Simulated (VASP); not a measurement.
Level of theory: optB88-vdW, VASP's PBE PAW potentials (set 64) (plane waves; VASP).

VASP ran on this input.

POSCAR:
```
ZrSe2
3.8006390
  0.5000000197  -0.8660254993   0.0000000000
  0.5000000197   0.8660254993   0.0000000000
  0.0000000000   0.0000000000   1.6274739159
Zr Se
1 2
Cartesian
  0.0000000000   0.0000000000   0.0000000000
  0.5000000197   0.2886757438   0.4174135815
  0.5000000197  -0.2886757438   1.2100603344
```

### KPOINTS
```
k-points along high-symmetry lines
10
Line-mode
Reciprocal
  0.000000   0.000000   0.000000 ! GAMMA
  0.500000  -0.000000   0.000000 ! M

  0.500000  -0.000000   0.000000 ! M
  0.333333   0.333333   0.000000 ! K

  0.333333   0.333333   0.000000 ! K
  0.000000   0.000000   0.000000 ! GAMMA

  0.000000   0.000000   0.000000 ! GAMMA
  0.000000   0.000000   0.500000 ! A

  0.000000   0.000000   0.500000 ! A
  0.500000  -0.000000   0.500000 ! L

  0.500000  -0.000000   0.500000 ! L
  0.333333   0.333333   0.500000 ! H

  0.333333   0.333333   0.500000 ! H
  0.000000   0.000000   0.500000 ! A

  0.500000  -0.000000   0.500000 ! L
  0.500000  -0.000000   0.000000 ! M

  0.333333   0.333333   0.500000 ! H
  0.333333   0.333333   0.000000 ! K
```

### INCAR
```
SYSTEM = ZrSe2
PREC = Accurate
ENCUT = 520
EDIFF = 1E-7
NELM = 100
ALGO = Normal
LREAL = .FALSE.
LASPH = .TRUE.
ISMEAR = 0
SIGMA = 0.05
GGA = BO
PARAM1 = 0.1833333333
PARAM2 = 0.22
LUSE_VDW = .TRUE.
AGGAC = 0.0
LMAXMIX = 4
LWAVE = .FALSE.
LCHARG = .FALSE.
LORBIT = 11
ICHARG = 11
```

POTCAR, in this order: Zr_sv Se (PBE.64 set). Program: vasp_std. Read from the step before: CHGCAR.

What VASP printed:

File OSZICAR:
```
       N       E                     dE             d eps       ncg     rms          rms(c)
DAV:   1     0.178901181032E+03    0.17890E+03   -0.11958E+04  2880   0.136E+03
DAV:   2    -0.322549354268E+01   -0.18213E+03   -0.18031E+03  3920   0.306E+02
DAV:   3    -0.127636533698E+02   -0.95382E+01   -0.94424E+01  5064   0.631E+01
DAV:   4    -0.129865253269E+02   -0.22287E+00   -0.22279E+00  3800   0.851E+00
DAV:   5    -0.129916964327E+02   -0.51711E-02   -0.51709E-02  4464   0.100E+00
DAV:   6    -0.129917470296E+02   -0.50597E-04   -0.50596E-04  3712   0.120E-01
DAV:   7    -0.129917486717E+02   -0.16420E-05   -0.16419E-05  4504   0.136E-02
DAV:   8    -0.129917486875E+02   -0.15776E-07   -0.15819E-07  3520   0.190E-03
   1 F= -.12991749E+02 E0= -.12991748E+02  d E =-.849301E-06
```

File OUTCAR:
```
 val. band max:        4.1755578486   @ k =   0.0000   0.0000   0.0000

 cond. band min:       4.4561986729   @ k =   0.5000   0.0000   0.5000



 k-point     1 :       0.0000    0.0000    0.0000
  band No.  band energies     occupation
      1     -45.4777      2.00000
      2     -23.4972      2.00000
      3     -23.4037      2.00000
      4     -23.4037      2.00000
      5      -9.0396      2.00000
      6      -7.8336      2.00000
      7      -0.5061      2.00000
      8       1.5541      2.00000
      9       1.5541      2.00000
     10       4.1123      2.00000
     11       4.1123      2.00000
     12       4.1756      1.99993
     13       5.1861      0.00000
     14       5.1862      0.00000
     15       5.5960      0.00000
     16       8.2406      0.00000

 k-point     2 :       0.0556    0.0000    0.0000
  band No.  band energies     occupation
      1     -45.4774      2.00000
      2     -23.4960      2.00000
      3     -23.4090      2.00000
      4     -23.4049      2.00000
      5      -9.0125      2.00000
      6      -7.8358      2.00000
      7      -0.4636      2.00000
      8       1.5081      2.00000
      9       1.5698      2.00000
     10       3.8156      2.00000
     11       3.9799      2.00000
     12       4.1703      1.99997
     13       5.2457      0.00000
     14       5.3206      0.00000
     15       5.6477      0.00000
     16       8.1054      0.00000

 k-point     3 :       0.1111    0.0000    0.0000
  band No.  band energies     occupation
      1     -45.4764      2.00000
      2     -23.4925      2.00000
      3     -23.4241      2.00000
      4     -23.4081      2.00000
      5      -8.9335      2.00000
      6      -7.8421      2.00000
      7      -0.3383      2.00000
      8       1.3915      2.00000
      9       1.6132      2.00000
     10       3.1870      2.00000
     11       3.7067      2.00000
     12       4.1160      2.00000
     13       5.2402      0.00000
     14       5.5950      0.00000
...
```

The density is held fixed in this step, so its total energy and stress have no physical meaning.

The compound is ZrSe2 in the 1T layered structure. It was relaxed first.
